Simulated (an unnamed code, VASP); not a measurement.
One calculation of HfSiF, two programs

```
Hf Si F
1.0
     2.95380    0.00000    0.00000
    -1.47690    2.55807    0.00000
     0.00000    0.00000    7.96048
Hf Si F
1 1 1
Direct
  0.00000 0.00000 0.11649
  0.00000 0.00000 0.45465
  0.66667 0.33333 0.93054
```

Alike in both runs: task relaxation of cell and atoms; functional PBE; k mesh 18 × 18 × 6; occupations gaussian, width 0.1 eV; no spin polarisation.

```csv
,VASP,unnamed code
version,VASP 6.6.1,unnamed code
potentials or method,"VASP PAW PBE potentials, release 64 (Hf_pv, Si, F)","scalar-relativistic, plane waves, PAW"
plane-wave cutoff (eV),600,420
valence electrons in the cell,21,37
```

The unnamed code gave:

- gap on the k mesh at the Fermi level, each at its own relaxed structure (eV): none
- relaxed volume (Å³/atom): 21.01
- relaxed cell length with the largest relative difference (Å): 8.261
- energy change over the relaxation (meV/atom): -3

Question: Estimate VASP's values.

Answer: gap on the k mesh at the Fermi level, each at its own relaxed structure (eV): none; relaxed volume (Å³/atom): 20.36; relaxed cell length with the largest relative difference (Å): 8.044; energy change over the relaxation (meV/atom): -2.

A gap of «none» marks a metal or a gap that the smearing closes. The two sets of potentials don't hold the same shells in valence.

Caveats: an odd number of electrons without spin polarisation forces a metal; a magnetic or distorted state may lie lower. Spin-orbit coupling is left out, which matters for the levels of Hf.

How long it took:

|  | VASP | unnamed code |
| --- | --- | --- |
| wall time | not given | 6.1 min |
| run on | 1 core | 1 thread |
| processor | Intel Xeon Platinum 8488C (Sapphire Rapids) | Intel Xeon at 2.7 GHz |
| launch command | `mpirun -np 1 vasp_std > vasp.out` | `dft run input.yaml --threads 1 --pin off --max-ram 2560MiB --backend cpu --events-out ev --progress --plain --runs-dir out` |

Each run was timed once on a host shared with other jobs, which can slow it. The unnamed code's time covers its whole relaxation, of 13 steps. The unnamed code was a development build. These times show the scale of the cost.
